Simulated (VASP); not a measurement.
Level of theory: PBE GGA, VASP's PBE PAW potentials (set 64) (plane waves; VASP).

VASP input:

POSCAR:
```
Sn
1
   -0.0000000000     3.0280343528     3.0280343528
    3.0280343528     0.0000000000     3.0280343528
    3.0280343528     3.0280343528     0.0000000000
Sn
2
Direct
  0.0000000000   0.0000000000   0.0000000000
  0.2500000000   0.2500000000   0.2500000000
```

File KPOINTS:
```
Automatic mesh
0
Gamma
8 8 8
0 0 0
```

INCAR:
```
PSTRESS = 300   ! kbar
PREC = Accurate
LASPH = .True.
LWAVE = .False.
ISIF = 3
SYSTEM = Sn
IBRION = 2
EDIFFG = -0.02   ! ionic stop
EDIFF = 1E-6   ! SCF stop (eV)
ALGO = Normal   ! blocked Davidson
LCHARG = .False.
NSW = 40
ENCUT = 500
LREAL = .False.   ! projection in real space or not
SIGMA = 0.05
LMAXMIX = 4   ! l cut-off of mixed one-centre charges
GGA = PE
NELM = 100
ISMEAR = 0
```

POTCAR, in this order: Sn_d (PBE.64 set). Program: vasp_std.

Energy and stress use the plane-wave basis of the starting cell.

**Question.** Predict the energy per atom (σ→0), volume per atom.

**Answer.** 
```
Quantity                       Result
---------------------  --------------
energy per atom (σ→0)  -3115 meV/atom
volume per atom         25.84 Å³/atom
```

### OSZICAR
```
...
   3 F= 0.34489146E+01 E0= 0.34489938E+01  d E =-.127407E+00
       N       E                     dE             d eps       ncg     rms          rms(c)
DAV:   1    -0.623456873283E+01    0.33072E-01   -0.10066E-01  1176   0.602E+00    0.379E-01
DAV:   2    -0.623066234143E+01    0.39064E-02   -0.66628E-03  1330   0.160E+00    0.168E-01
DAV:   3    -0.622975830310E+01    0.90404E-03   -0.25467E-03  1356   0.940E-01    0.280E-02
DAV:   4    -0.622972629639E+01    0.32007E-04   -0.14919E-04  1296   0.166E-01    0.590E-03
DAV:   5    -0.622972557844E+01    0.71795E-06   -0.49863E-06  1234   0.354E-02
   4 F= 0.34483311E+01 E0= 0.34484256E+01  d E =-.127990E+00
```

The compound is Sn in the diamond structure, grey tin, stable below 13 °C at ambient pressure. This run relaxes it under an external pressure of 30 GPa, where the structure is hypothetical: real tin has by then changed to denser phases. F and E0 in OSZICAR include the pressure–volume term, while the energy per atom in the table doesn't. Symmetry was kept, so distortions that lower it aren't found.
